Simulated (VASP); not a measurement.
Output of a VASP run:

**OSZICAR**
```
       N       E                     dE             d eps       ncg     rms          rms(c)
DAV:   1     0.178184419047E+03    0.17818E+03   -0.75743E+03  1920   0.353E+02
DAV:   2    -0.151354777400E+00   -0.17834E+03   -0.16431E+03  2240   0.149E+02
DAV:   3    -0.108202349124E+02   -0.10669E+02   -0.10525E+02  3424   0.280E+01
DAV:   4    -0.109524934958E+02   -0.13226E+00   -0.13218E+00  2488   0.264E+00
DAV:   5    -0.109539616728E+02   -0.14682E-02   -0.14681E-02  2688   0.253E-01    0.567E+00
DAV:   6    -0.100237771385E+02    0.93018E+00   -0.97278E-01  2280   0.234E+00    0.516E+00
DAV:   7    -0.991358331890E+01    0.11019E+00   -0.31378E-01  2368   0.104E+00    0.293E+00
DAV:   8    -0.990494867859E+01    0.86346E-02   -0.30313E-02  2368   0.499E-01    0.308E-01
DAV:   9    -0.990382647594E+01    0.11222E-02   -0.10834E-02  2352   0.194E-01    0.186E-01
DAV:  10    -0.990393249862E+01   -0.10602E-03   -0.13435E-03  2216   0.804E-02    0.438E-02
DAV:  11    -0.990404383269E+01   -0.11133E-03   -0.16690E-04  2296   0.298E-02    0.222E-02
DAV:  12    -0.990405202663E+01   -0.81939E-05   -0.73595E-06  2344   0.861E-03    0.105E-02
DAV:  13    -0.990405080686E+01    0.12198E-05   -0.36719E-06  2376   0.441E-03    0.437E-03
DAV:  14    -0.990405083855E+01   -0.31698E-07   -0.13902E-07  2200   0.959E-04
   1 F= -.99040508E+01 E0= -.99040508E+01  d E =-.169490E-30
 imaginary and real dielectric function
```

**OUTCAR**
```
------------------------ aborting loop because EDIFF is reached ----------------------------------------
  FORCE on cell =-STRESS in cart. coord.  units (eV):
  Direction    XX          YY          ZZ          XY          YZ          ZX
  --------------------------------------------------------------------------------------
  Total       -0.0267392     -0.0267392     -0.0267392      0.0000000      0.0000000      0.0000000
  in kB       -0.4113036     -0.4113036     -0.4113036      0.0000000      0.0000000      0.0000000
  external PRESSURE =      -0.4113036 kB  Pullay stress =       0.0000000 kB
  volume of cell :      104.16
      direct lattice vectors                 reciprocal lattice vectors
     0.000000000  3.734411488  3.734411488    -0.133889905  0.133889905  0.133889905
     3.734411488  0.000000000  3.734411488     0.133889905 -0.133889905  0.133889905
     3.734411488  3.734411488  0.000000000     0.133889905  0.133889905 -0.133889905
  FREE ENERGIE OF THE ION-ELECTRON SYSTEM (eV)
  ---------------------------------------------------
  free  energy   TOTEN  =        -9.9040508386 eV

  energy  without entropy=       -9.9040508386  energy(sigma->0) =       -9.90405084

 plasma frequency squared (from intraband transitions) (eV^2)
  --------------------------------------------------------------------------------------
       0.000       0.000      -0.000
       0.000       0.000       0.000
      -0.000       0.000       0.000

 plasma frequency squared (from interband transitions, int dw w eps(2)(w)) (eV^2)
  --------------------------------------------------------------------------------------
     251.852       0.000       0.000       0.000      -0.000      -0.000
       0.000      -0.000     251.852       0.000       0.000      -0.000
      -0.000       0.000       0.000       0.000     251.852       0.000
```
(Selected blocks of OUTCAR.)

### POSCAR
```
K2Se
1
    0.0000000000     3.7344114883     3.7344114883
    3.7344114883    -0.0000000000     3.7344114883
    3.7344114883     3.7344114883     0.0000000000
K Se
2 1
Direct
  0.2500000000   0.2500000000   0.2500000000
  0.7500000000   0.7500000000   0.7500000000
  1.0000000000   1.0000000000   0.0000000000
```

Problem. Write an INCAR and KPOINTS that could have produced this output.

Solution. This is not unique; one that fits is the input of the run itself, LDA (Ceperley-Alder, Perdew-Zunger), plane waves, VASP's LDA PAW potentials (set 64).

### INCAR
```
SYSTEM = K2Se
PREC = Accurate; ENCUT = 400; LREAL = .FALSE.
LASPH = .TRUE.; NBANDS = 48
EDIFF = 1E-7; NELM = 100; ALGO = Normal
LMAXMIX = 4
ISMEAR = 0; SIGMA = 0.01
LWAVE = .FALSE.; LCHARG = .FALSE.; NEDOS = 1001
LOPTICS = .TRUE.; CSHIFT = 0.1
```

### KPOINTS
```
Automatic mesh
0
gamma
  7 7 7
0 0 0
```

POTCAR, in this order: K_sv Se (LDA.64 set). Program: vasp_std.

The dielectric response may not be converged in the k-mesh; for small gaps it tends to come out too large.

The structure comes from a computed database's K2Se entry (Fm-3m); how it stands against other phases isn't given here. It was relaxed first, which changed the volume by -8 %.
